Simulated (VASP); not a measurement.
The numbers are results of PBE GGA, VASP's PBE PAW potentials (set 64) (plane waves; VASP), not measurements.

A VASP calculation is set up with these files.

### INCAR
```
# general
SYSTEM =CdSe(110) slab
PREC   =Normal
ENCUT  =400
LREAL  =F
LASPH  =T   # aspherical one-centre terms

# electronic loop
EDIFF  =1E-5
NELM   =100   # most electronic steps
NELMIN =4
ALGO   =Normal   # blocked Davidson
LMAXMIX=4   # l cut-off of mixed one-centre charges

# smearing
ISMEAR =0   # Gaussian
SIGMA  =0.05

# functional
GGA    =PE   # PBE

# ions
IBRION =2
NSW    =120   # most ionic steps
ISIF   =2   # forces and stress, cell fixed
EDIFFG =-0.03   # ionic stop

# output
LWAVE  =T
LCHARG =F

# other
LDIPOL =T
IDIPOL =3
DIPOL  =0.5 0.5 0.5
```

POSCAR:
```
CdSe(110) slab
1
    6.2067102402    -0.0000000000    -0.0000000000
   -0.0000000000     4.3888068729     0.0000000000
    0.0000000000     0.0000000000    32.9437652772
Cd Se
8 8
Direct
  0.9471651187   0.0000000000   0.7185998401
  0.5212657096   0.5000000000   0.6710299924
  0.0058934596   0.0000000000   0.6001770728
  0.5053311340   0.5000000000   0.5342387189
  0.0053311340   0.0000000000   0.4657612811
  0.5058934596   0.5000000000   0.3998229272
  0.0212657096   0.0000000000   0.3289700076
  0.4471651187   0.5000000000   0.2814001599
  0.2668387755   0.0000000000   0.6665224107
  0.7468490671   0.5000000000   0.7398783454
  0.2529387806   0.0000000000   0.5331768023
  0.7537179550   0.5000000000   0.6015849606
  0.2537179550   0.0000000000   0.3984150394
  0.7529387806   0.5000000000   0.4668231977
  0.2468490671   0.0000000000   0.2601216546
  0.7668387755   0.5000000000   0.3334775893
```

**KPOINTS**
```
Automatic mesh
0
Gamma
4 5 1
0 0 0
```

POTCAR, in this order: Cd Se (PBE.64 set). Program: vasp_std.

Task: What does the run give for the energy per atom (σ→0), band gap (on the k-mesh)?

Result: 
```json
{
 "energy per atom (σ→0)": "-2.691 eV/atom",
 "band gap (on the k-mesh)": "0.95 eV"
}
```

File OSZICAR:
```
...
DAV:   5    -0.430552895708E+02    0.36911E-05   -0.33278E-05  1490   0.293E-02
  11 F= -.43055290E+02 E0= -.43055290E+02  d E =-.946213E-03
       N       E                     dE             d eps       ncg     rms          rms(c)
DAV:   1    -0.430549040111E+02    0.38925E-03   -0.76285E-01  1548   0.280E+00    0.131E-01
DAV:   2    -0.430554089236E+02   -0.50491E-03   -0.60644E-03  1698   0.270E-01    0.440E-02
DAV:   3    -0.430554050731E+02    0.38505E-05   -0.12084E-04  1760   0.419E-02    0.309E-02
DAV:   4    -0.430553999309E+02    0.51422E-05   -0.56527E-06  1050   0.201E-02
  12 F= -.43055400E+02 E0= -.43055400E+02  d E =-.105657E-02
```

The cell is a thin slab with vacuum, built from CdSe (zinc blende, whereas wurtzite is the usual form): (110) face.
